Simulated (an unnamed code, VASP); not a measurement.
## Cross-check of Ga14N13 (Ga_N) between VASP and the unnamed code

Aim: how closely do two programs agree when they are given the same cell, functional and k mesh? The cell is taken from a series of runs on this material, whose earlier steps may have relaxed, scaled, displaced or heated it; both programs get it as it stands.

Calculated with the unnamed code; plane waves, with VASP 6.6.1 beside it; r2SCAN.

## (1) Set-up

The cell holds 54 atoms: 28 Ga and 26 N. Its edges and angles: a = 9.542 Å, b = 9.542 Å, c = 9.542 Å, α = 60.0°, β = 60.0°, γ = 60.0°. It derives from GaN (GaN (F-43m)). Nearest the centre at fractional (0.417, 0.417, 0.417): Ga15 at 0.01 Å, Ga24 at 2.21 Å, Ga18 at 2.21 Å, Ga16 at 2.22 Å, Ga14 at 2.22 Å, N50 at 3.24 Å, N39 at 3.24 Å, N44 at 3.24 Å.

Structure file:

```xyz
54
Lattice="0.0000 6.7473 6.7473 6.7473 0.0000 6.7473 6.7473 6.7473 0.0000" Properties=species:S:1:pos:R:3 pbc="T T T"
Ga    0.0024    6.7468    6.7450
Ga    2.2529    2.2501    0.0059
Ga   11.2494   11.2467   13.4910
Ga    2.2526    0.0088    2.2476
Ga    4.4953    8.9962    8.9935
Ga    6.7508   11.2456    8.9905
Ga    4.5017    6.7460   11.2441
Ga    6.7509    8.9913   11.2423
Ga    9.0027   11.2450   11.2419
Ga    0.0116    2.2497    2.2475
Ga    2.2517    4.4926    2.2460
Ga   11.2483    6.7478    8.9907
Ga    2.2514    2.2487    4.4897
Ga    4.3420    4.3381    4.3416
Ga    5.6273    5.6248    5.6206
Ga    6.9026    6.9003    4.3401
Ga   11.2470    8.9907    6.7469
Ga    6.9010    4.3383    6.8950
Ga    9.0002    6.7461    6.7437
Ga    6.7487    4.4989   11.2441
Ga    8.9945    6.7479   11.2425
Ga   11.2477    9.0000   11.2419
Ga    8.9938   11.2445    6.7467
Ga    4.3418    6.8990    6.8955
Ga    6.7489    8.9976    6.7438
Ga   11.2469   11.2446    8.9975
Ga    6.7483    6.7455    8.9946
Ga    8.9980    8.9951    8.9934
N     1.1295    1.1267    1.1237
N     3.3761    3.3733    1.1246
N     5.6256    5.6228    1.1228
N     3.3761    1.1275    3.3706
N     5.6353    3.3295    3.3276
N     7.9227    5.6136    3.3232
N     5.6255    1.1247    5.6208
N     7.9227    3.3250    5.6095
N    10.1230    5.6221    5.6198
N     1.1302    3.3735    3.3706
N     3.3327    5.6321    3.3281
N     5.6161    7.9200    3.3230
N     3.3304    3.3274    5.6322
N     7.9205    7.9178    5.6282
N     5.6151    3.3254    7.9172
N     7.9178    5.6291    7.9125
N    10.1216    7.8693    7.8694
N     1.1276    5.6228    5.6207
N     3.3278    7.9201    5.6096
N     5.6248   10.1202    5.6199
N     3.3281    5.6129    7.9172
N     5.6321    7.9155    7.9132
N     7.8724   10.1191    7.8693
N     5.6246    5.6219   10.1180
N     7.8728    7.8696   10.1164
N    10.1227   10.1201   10.1178
```

## (2) the unnamed code: single point, r2SCAN

The unnamed code runs on its PAW soft_1 files.

A single point takes one fixed geometry, so differences don't come from the geometry; what else differs is listed under the comparison.

The input, input.yaml:

```yaml
crystal:
  checkpoint: "../q0_M2.relax.run"
  host: checkpoint
basis:
  ecutwfc: 500
  xc_grid: 2
hamiltonian:
  xc: r2scan
  pseudopotentials: { kind: paw, paw: { folder: soft_1 } }
kpoints:
  mp_grid: { grid: [2, 2, 2], shift: [0.5, 0.5, 0.5] }
magnetization:
  spin_polarized: true
  initial_magnetization: 2
  spin_locking: { lock_magnetization: hard }
scf:
  occupations: { method: fermi_dirac, width: 0.01 }
  max_iter: 60
output:
  forces: true
  eigenvalues: true
  charged_corrections:
    epsilon: 6.0
    static_epsilon: 10.56
    defect_position: [0.416667, 0.416667, 0.416667]
  eigenstates: { localisation: true }
  populations: true
  efg: {}
  band_densities: [{ bands: [v1, v1] }, { bands: [c1, c1] }]
  write_density: true
  write_potential: true
  volumetric_format: npy
checkpoint:
  read: "../q0_M2.relax.run"
  write: "../q0_M2.point.run"
  compress: false
  write_wavefunctions: false
  write_every: 100000
```

Command:

```console
dft run input.yaml --threads 4 --pin off --max-ram 15073MiB --backend cpu --events-out ev --progress --plain --runs-dir out
```

Numbers of over 12 decimals in the logs are rounded to 6 here.

The program printed:

```text
Warning: This run holds its total moment fixed (magnetization.spin_locking.lock_magnetization: hard) and mixes its density by anderson or broyden (scf.mixing.algorithm, typed or taken by auto). Slabs with a fixed moment have converged under broyden above another state at the same moment, at the default mixing steps and at smaller ones, and under scf.lower_state_search: standard, light or off a state that such a mixer [...]
crystal.checkpoint: the structure is that of <dir>, a `relax` run, at its step 7: its result, under r2scan at a charge of 0 e; 54 atoms read, 0 with a starting moment; crystal.structure_sha256 for this input is
Engine: dft, aarch64-unknown-linux-gnu
Pseudopotentials: kind: paw
Pseudopotential: Ga, paw, valence charge 13, recommended cutoff 500 eV (meta_gga), soft_1/Ga.paw
Pseudopotential: N, paw, valence charge 5, recommended cutoff 500 eV (meta_gga), soft_1/N.paw
Functional definition: r2SCAN
  parameter k0 = 0.174
  parameter k1 = 0.065
  parameter a1 = 4.9479
  exchange = r2scan_x(k0 = k0, k1 = k1, a1 = a1)
  correlation = r2scan_c
Crystal: 54 atoms, lattice volume = 614.353 Å³
Basis set: ecut = 500 eV, 15593 PW (Γ), exchange–correlation on 144×144×144 points (8 copies of the dense FFT grid, shifted against one another)
Bands: 302, of which v1, the nominal top of the filled ones, is band 247 counted from 1 (246 counted from 0)
Symmetry: 1 space group operations
Space group: P1 (ITA 1), of the structure as read, at distance tolerance 8.5e-5 Å
Magnetic group: BNS 1.1 (UNI 1), of the structure as read, at distance tolerance 8.5e-5 Å
k-points: 4 of 8 (time reversal used)
Non-local potential: Ga, projectors of the file, l = 0: 2, l = 1: 2, l = 2: 3, l = 3: 1
Non-local potential: N, projectors of the file, l = 0: 2, l = 1: 2, l = 2: 1
PAW form: soft (Blöchl's): semilocal exchange-correlation on the pseudo side does not see the compensation charge
PAW frozen core: Ga, regenerated for the run's functional (the file was generated under x = pbe(κ = 0.804, μ = 0.219515), c = pbe(β = 0.066725))
PAW frozen core: N, regenerated for the run's functional (the file was generated under x = pbe(κ = 0.804, μ = 0.219515), c = pbe(β = 0.066725))
PAW one-centre angular grid: Ga, 590 points (default); XC on 160 Gauss nodes
PAW one-centre angular grid: N, 302 points (default); XC on 160 Gauss nodes
Initial density: read from a saved state, or passed on in memory by an earlier SCF of this step, an earlier step, the calling program or the single point that the run made first
Stability of the state it starts from, as read at its close in the collinear treatment: not read, because the mixer in use, unlike msr1, does not test its closes by its own steps (another_mixer); its run was given moments
Starting moments: Σ|m| = 2 μB on 54 of 54 sites; this step starts from the density that it was given
Initial wavefunctions: those read from a saved state, or passed on in memory by an earlier step or the calling program
Functional: x = r2scan, c = r2scan; τ floored in thin density (d = 2e-4 eV/Å³)
iter 1 solved again at ethr=1.46e-12 eV; its pass at ethr=3.10e-3 eV (dr2=7.23e-9 eV) is discarded
SCF iter   1: F=—  HF=-116160.000065 eV  |F-HF|=—  |Δ(HF+E_count)|=         —  Δρ=6.43e-7 (↑4.62e-7 ↓6.43e-7)  dr2=7.24e-9  dr2_τ=3.34e-11  dr2_m=2.72e-10  M=2.000 μB ∫|m|=2.202 μB  β_m=1.20  ethr=1.46e-12  ⟨swp⟩=2.0  Hψ=8681  notcnv=0
preconditioner: auto → Resta (q_TF=auto, 2.631 Å⁻¹)  ε∞=4.6  [insulator: Δε(μ)=0.138 eV  Ē_g=17.506 eV  σ=0.010 eV  W_gap=1.00  n_scr=168 (ndim 8)  ℏωp=33.3 eV  f_vac=0.001  D(μ)=0.08/eV (n_scr^D=0)  ε∞_Penn≈4.6]
spin=Collinear: Resta preconditioning applied to the charge; magnetization (m = ρ↑ − ρ↓) channel mixes plain (no charge-response kernel on spin).
SCF iter   2: F=-116160.000065 eV  HF=-116160.000065 eV  |F-HF|=9.02e-10  |Δ(HF+E_count)|=   2.95e-9  Δρ=4.49e-7 (↑3.75e-7 ↓4.49e-7)  dr2=5.25e-9  dr2_τ=1.47e-11  dr2_m=4.09e-11  M=2.000 μB ∫|m|=2.202 μB  ethr=1.46e-12  ⟨swp⟩=6.0  Hψ=10371  notcnv=0
SCF 1 converged in 2 iterations: F = -116160.000065 eV  dr2 = 5.25e-9
  greatest PAW one-centre occupation: 0.994 electrons in one spin orbital (limit 2), on the Ga atom at site 24 (counted from 0), in its partial waves of l = 2
this state was not tested for a lower state beside it, because the mixer in use, unlike msr1, does not test its closes by its own steps (another_mixer; see scf.mixing.algorithm and scf.lower_state_search)
SCF converged after 2 iterations
[...]
k-point 2 ↑: bands = [... 243 lower, 9.1314, 9.2691, 10.5574, 11.0141, 11.1630, 13.4457, 13.7506, 14.0834, ... 51 higher]
  k-point 3 ↓: bands = [... 243 lower, 9.1678, 9.3122, 11.2886, 11.8191, 11.9005, 13.4952, 13.7936, 14.1214, ... 51 higher]
--- Löwdin populations: 54 sites ---
  site symbol       q [e]    m [muB]
     0     Ga     12.1606    -0.0006
     1      N      5.8081    -0.0010
     2     Ga     12.1764    -0.0024
     3      N      5.8077     0.0008
     4     Ga     12.1603    -0.0005
     5      N      5.8072    -0.0012
     6     Ga     12.1765    -0.0025
     7      N      5.8077     0.0008
     8     Ga     12.1752     0.0046
     9      N      5.7964     0.0674
    10     Ga     12.1461    -0.0054
    11      N      5.7948     0.0742
    12     Ga     12.1604    -0.0005
    13      N      5.8072    -0.0012
    14     Ga     12.1461    -0.0053
    15      N      5.7948     0.0744
    16     Ga     12.1452    -0.0058
    17      N      5.8072    -0.0012
    18     Ga     12.1765    -0.0025
    19      N      5.8077     0.0008
    20     Ga     12.1752     0.0047
    21      N      5.7963     0.0679
    22     Ga     12.1461    -0.0054
    23      N      5.7948     0.0742
[...]
46     Ga     12.1464    -0.0049
    47      N      5.8059     0.0002
    48     Ga     12.1454    -0.0058
    49      N      5.8072    -0.0012
    50     Ga     12.1466    -0.0050
    51      N      5.8059     0.0003
    52     Ga     12.1642    -0.0001
    53      N      5.8059    -0.0003
  spilling = 0.001652 (of n_electrons = 494.000000)
--- Band densities, each state counted as filled ---
  window                                       electrons  max residual (eV)  cut levels
  bands: [v1, v1]                    1.000000 + 1.000000             3.0e-5           1
  bands: [c1, c1]                    1.000000 + 1.000000             3.0e-5           1
```

Run time: 2.2 min. Hardware: 4 threads of Arm Neoverse V1, shared host; peak memory 4.9 GiB.

## (3) VASP: single point, r2SCAN

The same cell, functional, mesh and smearing now go to VASP, with its own data sets.

Lines of VASP's logs that name or quote its potential files are left out.

The input, INCAR:

```
SYSTEM = Ga14N13
PREC = Accurate
ENCUT = 580
EDIFF = 1E-06
NELM = 200
ISMEAR = -1
SIGMA = 0.01
LREAL = Auto
ALGO = Normal
METAGGA = R2SCAN
LASPH = .TRUE.
NBANDS = 286
ISPIN = 2
MAGMOM = -0 0 -0 0 0 -0 -0 -0 -0 0 0 -0 0 0.04 0.22 0.03 -0 0.03 -0 -0 -0 -0 -0 0.03 -0 -0 -0 -0 -0 0 -0 0 0.05 0.06 -0 0.06 -0 0 0.05 0.06 0.05 0.05 0.06 0.05 0 -0 0.06 -0 0.06 0.05 0 -0 0 -0
LORBIT = 11
LWAVE = .FALSE.
LCHARG = .FALSE.
ISIF = 2
ISYM = 0
NUPDOWN = 2
GGA_COMPAT = .FALSE.
LMIXTAU = .TRUE.
```

The input, POSCAR:

```
Ga14N13
1.0
    0.0000000000      6.7472908298      6.7472908298
    6.7472908298      0.0000000000      6.7472908298
    6.7472908298      6.7472908298      0.0000000000
Ga N
28 26
Direct
    0.9996215726      0.0000440089      0.0003070084
    0.0002277187      0.0006459172      0.3332572963
    0.9995342275      0.9999326987      0.6673102485
    0.0002849880      0.3328240962      0.0010240271
    0.9999902380      0.3329105344      0.3333211167
    0.9993130764      0.3331523675      0.6673684334
    0.9995466526      0.6669142559      0.0002682186
    0.9991212655      0.6670740219      0.3334540527
    0.9992352248      0.6668974358      0.6673667530
    0.3324071111      0.0006914253      0.0010229105
    0.3324961420      0.0003835654      0.3333427753
    0.3327360189      0.9997476559      0.6673402600
    0.3325058177      0.3329089606      0.0007662268
    0.3214397044      0.3220127863      0.3215013774
    0.4163184252      0.4166907147      0.4173133291
    0.3214475447      0.3217853388      0.7012274892
    0.3327686733      0.6671685608      0.9997215249
    0.3210394102      0.7008491394      0.3219349980
    0.3326922683      0.6667707560      0.6671297494
    0.6665051315      0.9999539535      0.0002617378
    0.6666286783      0.9995929648      0.3334555718
    0.6664992311      0.9996378772      0.6673631873
    0.6667429919      0.3331682313      0.9997791911
    0.7004735173      0.3214849300      0.3220067922
    0.6663798028      0.3331073677      0.6671316563
    0.6665747803      0.6669267687      0.9999540511
    0.6663225293      0.6667482994      0.3334083210
    0.6662366888      0.6666544748      0.6669104870
    0.0830655378      0.0834759998      0.0839263885
    0.0831316600      0.0835368574      0.4168242922
    0.0830014426      0.0834125014      0.7503471080
    0.0831456601      0.4164021092      0.0839612660
    0.0757140381      0.4174549597      0.4177393752
    0.0751550597      0.4173746584      0.7568264524
    0.0830017924      0.7500508037      0.0836940571
    0.0749787460      0.7563892248      0.4178152258
    0.0829171418      0.7499808133      0.7503247981
    0.4160089321      0.0835335093      0.0839673947
    0.4170192130      0.0762289440      0.4177068511
    0.4169808912      0.0755196517      0.7568293621
    0.4171526935      0.4175894322      0.0759966505
    0.4168709804      0.4172686905      0.7566072910
    0.4170163389      0.7563746684      0.0758292954
    0.4167450835      0.7559464257      0.4175288521
    0.4162505677      0.7500530638      0.7500419747
    0.7496278095      0.0834057403      0.0837082504
    0.7559990584      0.0753925866      0.4178133925
    0.7495815800      0.0833278604      0.7503134935
    0.7560057065      0.4173819546      0.0758698605
    0.7556111909      0.4171856249      0.4175295407
    0.7496376056      0.4166489625      0.7500942989
    0.7495773720      0.7499893404      0.0836258377
    0.7494286953      0.7498984388      0.4169052213
    0.7495683616      0.7499633283      0.7503021194
```

The input, KPOINTS:

```
Points of the shifted mesh
8
Reciprocal
 0.2500000000  0.2500000000  0.2500000000 1
 0.2500000000  0.2500000000  0.7500000000 1
 0.2500000000  0.7500000000  0.2500000000 1
 0.2500000000  0.7500000000  0.7500000000 1
 0.7500000000  0.2500000000  0.2500000000 1
 0.7500000000  0.2500000000  0.7500000000 1
 0.7500000000  0.7500000000  0.2500000000 1
 0.7500000000  0.7500000000  0.7500000000 1
```

The projector-augmented-wave data sets are Ga_d and N (PBE family, release 64).

Command:

```console
export OMP_NUM_THREADS=3
mpirun -np 1 vasp_std
```

The program printed:

```text
[banner, memory and clock lines left out]
running    1 mpi-ranks, on    1 nodes
[...]
Offloading initialized ...    1 GPUs detected
[...]
|                                                                             |
|               ----> ADVICE to this user running VASP <----                  |
|                                                                             |
|     You enforced a specific xc type in the INCAR file but a different       |
|     [... a line on the potential file left out ...]
|     I HOPE YOU KNOW WHAT YOU ARE DOING!                                     |
|                                                                             |

 LDA part: xc-table for (None), standard interpolation
 POSCAR, INCAR and KPOINTS ok, starting setup
[...]
entering main loop
       N       E                     dE             d eps       ncg     rms          rms(c)
DAV:   1     0.984240122620E+04    0.98424E+04   -0.19083E+05  9384   0.357E+03
DAV:   2     0.199473863462E+04   -0.78477E+04   -0.74924E+04  9152   0.104E+03
DAV:   3    -0.311048820541E+03   -0.23058E+04   -0.21753E+04 10704   0.357E+02
DAV:   4    -0.666634112250E+03   -0.35559E+03   -0.34382E+03  9712   0.137E+02
[...]
DAV:  18    -0.585839512270E+03    0.12136E-04   -0.11419E-04 12608   0.489E-02    0.893E-03
DAV:  19    -0.585839503561E+03    0.87095E-05   -0.21136E-05  9640   0.278E-02    0.636E-03
DAV:  20    -0.585839504274E+03   -0.71268E-06   -0.40090E-06  7360   0.177E-02
   1 F= -.58583950E+03 E0= -.58583947E+03  d E =-.620522E-04  mag=     2.0000
```

From OUTCAR (step 3):

```text
  FREE ENERGIE OF THE ION-ELECTRON SYSTEM (eV)
  ---------------------------------------------------
  free  energy   TOTEN  =      -585.8395042737 eV

  energy  without entropy=     -585.8394422215  energy(sigma->0) =     -585.83947325

 magnetization (x)
# of ion       s       p       d       tot
------------------------------------------
    1       -0.000  -0.000  -0.000  -0.000
    2       -0.002   0.003   0.005   0.007
    3       -0.000   0.000  -0.000  -0.000
    4       -0.002   0.003   0.005   0.007
    5        0.001   0.006   0.005   0.011
    6       -0.001  -0.002   0.000  -0.003
    7       -0.000   0.000  -0.000  -0.000
    8       -0.001  -0.002   0.000  -0.003
    9       -0.001  -0.002   0.000  -0.003
   10       -0.002   0.003   0.005   0.007
   11        0.001   0.006   0.005   0.011
   12       -0.001  -0.002   0.000  -0.003
   13        0.000   0.006   0.005   0.011
[...]
--------------------------------------------------
tot          0.082   1.379   0.133   1.594

[... 1 further part left out ...]
```

The run ends at a pressure of 7.20 GPa, with forces up to 0.060 eV/Å.

## (4) Comparison

Known differences besides the potentials themselves: VASP starts from the moments at which the unnamed code ended; VASP keeps PBE cores, the unnamed code makes them for the functional; the cutoff is 500 eV in the unnamed code and 580 eV in VASP (PREC = Accurate, projectors in real space); site moments are counted in spheres of each program's own size. Total energies have different zeros and are not compared.

Both answers:

| quantity | unnamed code | VASP | difference |
| --- | --- | --- | --- |
| total moment, fixed by the input (μB) | 2.00 | 2.00 | 0.00 |
| moment on Ga15 (μB) | 0.22 | 0.50 | -0.28 |
| moment on Ga14 (μB) | 0.04 | 0.12 | -0.09 |
| moment on Ga18 (μB) | 0.03 | 0.10 | -0.07 |
| moment on Ga24 (μB) | 0.03 | 0.10 | -0.07 |
| moment on Ga16 (μB) | 0.03 | 0.10 | -0.07 |
| moment on N40 (μB) | 0.06 | 0.06 | 0.00 |
| moment on N36 (μB) | 0.06 | 0.06 | 0.00 |
| moment on N34 (μB) | 0.06 | 0.06 | 0.00 |

The largest component of a force difference here is 33 meV/Å. The two runs ended with unlike total or site moments, perhaps in different magnetic states; the other differences may follow from that, so they don't measure the programs' precision.

## (5) Results

```
difference in moment on Ga15 (single point, r2SCAN) : -0.28 μB
```

The difference in moment on Ga15 is -0.28 μB (single point, r2SCAN). The runs of the single point, r2SCAN pair ended with unlike moments, so it says little about numerical agreement. What causes the difference of the single point, r2SCAN pair stays open here. How closely two codes agree says nothing of how well the functional describes the real material.

[Lines on the potential files, build, host, timing and source positions are cut from VASP's logs without a mark.]

[Logs are printed without paths, hosts, clocks, repeated set-up lines and the standing remarks that a program may print on its own settings, such as how far it seeks lower states.]

[Hosts, paths, dates, database ids (printed as entryN), source tags and the programs' standing remarks are cut or masked in the printed files.]

[VASP runs that did not converge can be left out without a line of their own.]
